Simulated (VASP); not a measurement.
# Be2Rh (Fm-3m) in VASP: a series of runs

The runs below take Be2Rh through single point, with PBE.

All numbers are computed with VASP 6.6.1; they aren't measurements. Logs are shortened: lines on timing, memory, paths and dates and some standing lists are left out, and cuts for length are marked.

## Step 1: The cell of the first run

It takes space group Fm-3m (No. 225, cubic). The conventional cell has a = 5.249 Å, b = 5.249 Å, c = 5.249 Å, α = 90.00°, β = 90.00°, γ = 90.00°. Rh (site symmetry m-3m) has 8 Be at 2.27 Å within 3.0 Å. Within 3.0 Å of Be (site symmetry -43m) lie 4 Rh at 2.27 Å and 6 Be at 2.62 Å.

## Step 2: Single point, PBE

Contents of INCAR:

```
SYSTEM = Be2Rh
PREC = Accurate
ENCUT = 600
EDIFF = 1E-6
ISMEAR = 1
SIGMA = 0.05
LREAL = .False.
LASPH = .True.
NELM = 120
ALGO = Normal
ISIF = 2
LWAVE = .False.
LCHARG = .False.
GGA = PE
NBANDS = 16
GGA_COMPAT = .False.
```

Contents of KPOINTS:

```
Automatic mesh
0
Gamma
  13 13 13
  0 0 0
```

Contents of POSCAR:

```
Be2Rh
1.0
    0.0000000000      2.6245059481      2.6245059481
    2.6245059481      0.0000000000      2.6245059481
    2.6245059481      2.6245059481      0.0000000000
Rh Be
1 2
Direct
    0.0000000000      0.0000000000      0.0000000000
    0.2500000000      0.2500000000      0.2500000000
    0.7500000000      0.7500000000      0.7500000000
```

Potentials or basis: VASP PAW PBE potentials, release 64 (Rh_pv, Be).

Launch:

```bash
$ cat potpaw_PBE.64/Rh_pv/POTCAR potpaw_PBE.64/Be/POTCAR > POTCAR
$ mpirun -np 1 vasp_std > vasp.out
```

OUTCAR:

```text
SYSTEM = Be2Rh
   PREC = Accurate
   ENCUT = 600
   EDIFF = 1E-6
   ISMEAR = 1
   LREAL = .False.
   LASPH = .True.
   NELM = 120
   ISIF = 2
   GGA = PE

 ion  position               nearest neighbor table
   1  0.000  0.000  0.000-   3 2.27   3 2.27   3 2.27   2 2.27   3 2.27   2 2.27   2 2.27   2 2.27

   2  0.250  0.250  0.250-   1 2.27   1 2.27   1 2.27   1 2.27
   3  0.750  0.750  0.750-   1 2.27   1 2.27   1 2.27   1 2.27

  LATTYP: Found a face centered cubic cell.
 ALAT       =     5.2490118962

  Lattice vectors:

 A1 = (   0.0000000000,   2.6245059481,   2.6245059481)
 A2 = (   2.6245059481,   0.0000000000,   2.6245059481)
 A3 = (   2.6245059481,   2.6245059481,   0.0000000000)

Analysis of symmetry for initial positions (statically):
=====================================================================
 Subroutine PRICEL returns:
 Original cell was already a primitive cell.

 Routine SETGRP: Setting up the symmetry group for a
 face centered cubic supercell.

 Subroutine GETGRP returns: Found 48 space group operations
 (whereof 48 operations were pure point group operations)
 out of a pool of 48 trial point group operations.

The static configuration has the point symmetry O_h .

Analysis of symmetry for dynamics (positions and initial velocities):
=====================================================================
 Subroutine PRICEL returns:
 Original cell was already a primitive cell.

 Routine SETGRP: Setting up the symmetry group for a
 face centered cubic supercell.

 Subroutine GETGRP returns: Found 48 space group operations
 (whereof 48 operations were pure point group operations)
 out of a pool of 48 trial point group operations.

The dynamic configuration has the point symmetry O_h .

 Subroutine INISYM returns: Found 48 space group operations
 (whereof 48 operations are pure point group operations),
 and found     1 'primitive' translations

----------------------------------------------------------------------------------------

                                     Primitive cell

  volume of cell :      36.1554

  direct lattice vectors                    reciprocal lattice vectors
     0.000000000  2.624505948  2.624505948    -0.190512047  0.190512047  0.190512047
     2.624505948  0.000000000  2.624505948     0.190512047 -0.190512047  0.190512047
     2.624505948  2.624505948  0.000000000     0.190512047  0.190512047 -0.190512047

  length of vectors
     3.711611906  3.711611906  3.711611906     0.329976545  0.329976545  0.329976545

  position of ions in fractional coordinates (direct lattice)
     0.000000000  0.000000000  0.000000000
     0.250000000  0.250000000  0.250000000
     0.750000000  0.750000000  0.750000000

  ion indices of the primitive-cell ions
   primitive index   ion index
                 1           1
                 2           2
                 3           3

----------------------------------------------------------------------------------------

 KPOINTS: Automatic mesh

Automatic generation of k-mesh.
 Grid dimensions read from file:
 generate k-points for:   13   13   13

 Generating k-lattice:

  Cartesian coordinates                     Fractional coordinates (reciprocal lattice)
    -0.014654773  0.014654773  0.014654773     0.076923077  0.000000000  0.000000000
     0.014654773 -0.014654773  0.014654773     0.000000000  0.076923077  0.000000000
     0.014654773  0.014654773 -0.014654773     0.000000000  0.000000000  0.076923077

  Length of vectors
     0.025382811  0.025382811  0.025382811

  Shift w.r.t. Gamma in fractional coordinates (k-lattice)
     0.000000000  0.000000000  0.000000000

 Subroutine IBZKPT returns following result:
 ===========================================

 Found     84 irreducible k-points:

 Following reciprocal coordinates:
            Coordinates               Weight
  0.000000  0.000000  0.000000      1.000000
  0.076923  0.000000  0.000000      8.000000
  0.153846  0.000000  0.000000      8.000000
  0.230769  0.000000  0.000000      8.000000
  0.307692  0.000000  0.000000      8.000000
  0.384615  0.000000  0.000000      8.000000
[... 16 lines left out ...]
  0.384615  0.153846  0.000000     24.000000
  0.461538  0.153846  0.000000     24.000000
 [... further k-points ...]
   k-points           NKPTS =     84   k-points in BZ     NKDIM =     84   number of bands    NBANDS=     16
   number of dos      NEDOS =    301   number of ions     NIONS =      3
   total plane-waves  NPLWV =  27000
   dimension x,y,z NGX =    30 NGY =   30 NGZ =   30
   dimension x,y,z NGXF=    60 NGYF=   60 NGZF=   60
   ions per type =               1   2
   NGX,Y,Z   is equivalent  to a cutoff of  13.44, 13.44, 13.44 a.u.
   NGXF,Y,Z  is equivalent  to a cutoff of  26.87, 26.87, 26.87 a.u.
 SYSTEM =  Be2Rh
   PREC   = accura    normal or accurate (medium, high low for compatibility)
   ISTART =      0    job   : 0-new  1-cont  2-samecut
   ICHARG =      2    charge: 1-file 2-atom 10-const
   ISPIN  =      1    spin polarized calculation?
   LNONCOLLINEAR =      F non collinear calculations
   LSORBIT =      F    spin-orbit coupling
   LASPH  =      T    aspherical Exc in radial PAW
   ENCUT  =  600.0 eV  44.10 Ry    6.64 a.u.   7.41  7.41  7.41*2*pi/ulx,y,z
   NELM   =    120;   NELMIN=  2; NELMDL= -5     # of ELM steps
   EDIFF  = 0.1E-05   stopping-criterion for ELM
   LREAL  =      F    real-space projection
   EDIFFG = 0.1E-04   stopping-criterion for IOM
   NSW    =      0    number of steps for IOM
   IBRION =     -1    ionic relax: 0-MD 1-quasi-New 2-CG
   NFREE  =      0    steps in history (QN), initial steepest desc. (CG)
   ISIF   =      2    stress and relaxation
   ISYM   =      2    0-nonsym 1-usesym 2-fastsym
   POTIM  = 0.5000    time-step for ionic-motion
   TEBEG  =    0.0;   TEEND  =   0.0 temperature during run
   PSTRESS=    0.0 pullay stress
   NELECT =      19.0000    total number of electrons
   NUPDOWN=      -1.0000    fix difference up-down
   EMIN   =  10.00;   EMAX   =-10.00  energy-range for DOS
   EFERMI =   0.00;   METHOD = LEGACY
   ISMEAR =     1;   SIGMA  =   0.05  broadening in eV -4-tet -1-fermi 0-gaus
   EFERMI_NEDOS =   21; number of points for ismear=-14 and -15
   IALGO  =     38    algorithm
   IMIX   =      4    mixing-type and parameters
     AMIX     =   0.40;   BMIX     =  1.00
     AMIX_MAG =   1.60;   BMIX_MAG =  1.00
  volume/ion in A,a.u.               =      12.05        81.33
  Fermi-wavevector in a.u.,A,eV,Ry     =   1.321098  2.496514 23.746258  1.745301
  Thomas-Fermi vector in A             =   2.450877
   LORBIT       =      0    0 simple, 1 ext, 2 COOP (PROOUT), +10 PAW based schemes
   GGA     = PE    functional components
   LHFCALC =     F    Hartree Fock is set to
   AEXX    =    0.0000 exact exchange contribution
   IVDW    =     0    specifies the selected vdW correction
   LEPSILON=     F    determine dielectric tensor
   LRPA    =     F    only Hartree local field effects (RPA)
 non-spin polarized calculation
 Methfessel and Paxton  Order N= 1 SIGMA  =   0.05
  energy-cutoff  :      600.00
  volume of cell :       36.16
 maximum number of plane-waves:      1243
 NGX is ok and might be reduce to    30
   NGX = 15   NGY = 15   NGZ = 15

 number of electron      18.9999999 magnetization

 Free energy of the ion-electron system (eV)
  ---------------------------------------------------
  ext. energy  EPLUGINS =         0.00000000
  ---------------------------------------------------
  free energy    TOTEN  =       -14.83512735 eV

  energy without entropy =      -14.83518080  energy(sigma->0) =      -14.83514516

 E-fermi :   6.3551     XC(G=0): -11.0411

 val. band max:        6.3161831670   @ k =  -0.3077   0.3077   0.0769
 cond. band min:       6.3713152386   @ k =   0.4615   0.1538   0.0769
 fundamental gap:      0.0551320715
 Fermi energy:         6.3550834705

 k-point     1 :       0.0000    0.0000    0.0000
  band No.  band energies     occupation
      1     -39.5422      2.00000
      2     -39.5422      2.00000
      3     -39.5422      2.00000
      4      -1.6330      2.00000
      5       2.4930      2.00000
      6       2.4930      2.00000
[... 8 lines left out ...]
     15      14.6474      0.00000
     16      14.7163      0.00000

 k-point     2 :       0.0769    0.0000    0.0000
  band No.  band energies     occupation
      1     -39.5434      2.00000
      2     -39.5424      2.00000
      3     -39.5424      2.00000
      4      -1.5410      2.00000
      5       2.4777      2.00000
      6       2.5365      2.00000
[... 8 lines left out ...]
     15      14.6716      0.00000
     16      14.8304      0.00000

 k-point     3 :       0.1538    0.0000    0.0000
  band No.  band energies     occupation
      1     -39.5467      2.00000
      2     -39.5430      2.00000
      3     -39.5430      2.00000
      4      -1.2698      2.00000
      5       2.4371      2.00000
      6       2.6535      2.00000
[... 8 lines left out ...]
     15      14.6593      0.00000
     16      15.1897      0.00000

 k-point     4 :       0.2308    0.0000    0.0000
  band No.  band energies     occupation
      1     -39.5516      2.00000
      2     -39.5439      2.00000
      3     -39.5439      2.00000
      4      -0.8360      2.00000
      5       2.3868      2.00000
      6       2.8019      2.00000
[... 8 lines left out ...]
     15      14.6462      0.00000
     16      15.7589      0.00000
[... 324 lines left out ...]
 k-point    22 :       0.3077    0.1538    0.0000
  band No.  band energies     occupation
      1     -39.5538      2.00000
      2     -39.5463      2.00000
      3     -39.5460      2.00000
      4      -0.3612      2.00000
      5       2.3602      2.00000
      6       2.9780      2.00000
[... 8 lines left out ...]
     15      15.6197      0.00000
     16      16.0699      0.00000

 k-point    23 :       0.3846    0.1538    0.0000
  band No.  band energies     occupation
      1     -39.5579      2.00000
      2     -39.5471      2.00000
      3     -39.5470      2.00000
      4       0.2138      2.00000
      5       2.3469      2.00000
      6       2.9817      2.00000
[... 8 lines left out ...]
     15      15.5325      0.00000
     16      16.9017      0.00000

 k-point    24 :       0.4615    0.1538    0.0000
  band No.  band energies     occupation
      1     -39.5609      2.00000
      2     -39.5483      2.00000
      3     -39.5474      2.00000
      4       0.7806      2.00000
      5       2.3591      2.00000
      6       2.9327      2.00000
[... 8 lines left out ...]
     15      15.5236      0.00000
     16      17.7899      0.00000

 [... further k-points ...]

------------------------ aborting loop because EDIFF is reached ----------------------------------------

  FORCE on cell =-STRESS in cart. coord.  units (eV):
  Direction    XX          YY          ZZ          XY          YZ          ZX
  --------------------------------------------------------------------------------------
  -------------------------------------------------------------------------------------
  Total        0.0268422      0.0268422      0.0268422      0.0000000      0.0000000      0.0000000
  in kB        1.1894788      1.1894788      1.1894788      0.0000000      0.0000000      0.0000000
  external PRESSURE =       1.1894788 kB  Pullay stress =       0.0000000 kB

 VOLUME and BASIS-vectors are now :
 -----------------------------------------------------------------------------
  energy-cutoff  :      600.00
  volume of cell :       36.16
      direct lattice vectors                 reciprocal lattice vectors
     0.000000000  2.624505948  2.624505948    -0.190512047  0.190512047  0.190512047
     2.624505948  0.000000000  2.624505948     0.190512047 -0.190512047  0.190512047
     2.624505948  2.624505948  0.000000000     0.190512047  0.190512047 -0.190512047

 POSITION                                       TOTAL-FORCE (eV/Angst)
 -----------------------------------------------------------------------------------
      0.00000      0.00000      0.00000         0.000000      0.000000      0.000000
      1.31225      1.31225      1.31225         0.000000      0.000000      0.000000
      3.93676      3.93676      3.93676        -0.000000     -0.000000     -0.000000
 -----------------------------------------------------------------------------------
    total drift:                                0.000000     -0.000000     -0.000000

  FREE ENERGIE OF THE ION-ELECTRON SYSTEM (eV)
  ---------------------------------------------------
  free  energy   TOTEN  =       -14.8351273457 eV

  energy  without entropy=      -14.8351807962  energy(sigma->0) =      -14.83514516
```

It took 65 s on 1 thread of Intel Xeon 8481C, shared host; peak memory 0.21 GiB.

What came out:

```yaml
Free_energy: -14.8351 eV
Pressure: 0.1 GPa
Band_gap_on_the_k_mesh: zero (an odd number of electrons rules out a gap without spin polarisation)
```

## Step 3: Single point, PBE

This run uses another cell than the first one, of 12.23 Å³/atom.

Contents of INCAR:

```
PREC = Accurate ; ENCUT = 600
EDIFF = 1E-6 ; ISMEAR = 1
SIGMA = 0.05 ; LREAL = F
LASPH = T ; NELM = 120
ALGO = Normal ; ISIF = 2
LWAVE = F ; LCHARG = F
GGA = PE ; NBANDS = 16
GGA_COMPAT = F
```

Contents of KPOINTS:

```
regular mesh
0
Gamma
  13 13 13
```

Contents of POSCAR:

```
Be2Rh
1.0
    0.0000000000      2.6375634065      2.6375634065
    2.6375634065      0.0000000000      2.6375634065
    2.6375634065      2.6375634065      0.0000000000
Rh Be
1 2
Direct
    0.0000000000      0.0000000000      0.0000000000
    0.2500000000      0.2500000000      0.2500000000
    0.7500000000      0.7500000000      0.7500000000
```

Potentials or basis: VASP PAW PBE potentials, release 64 (Rh_pv, Be).

Launch:

```bash
$ cat potpaw_PBE.64/Rh_pv/POTCAR potpaw_PBE.64/Be/POTCAR > POTCAR
$ mpirun -np 1 vasp_std > vasp.out
```

Run time: 88 s. Hardware: 1 thread of Intel Xeon 8481C, shared host; peak memory 0.21 GiB.

It converged, with:

```yaml
Free_energy: -14.8326 eV
Pressure: -1.7 GPa
Band_gap_on_the_k_mesh: zero (an odd number of electrons rules out a gap without spin polarisation)
```

Levels at points of the mesh, in eV from the Fermi level:
```tsv
k point	band 7	band 8	band 9	band 10	band 11	band 12
(0.00, 0.00, 0.00)	-3.79	-1.72	-1.72	8.11	8.11	8.11
```

The gap in the log of VASP goes by the Fermi energy; the results here count the filled bands.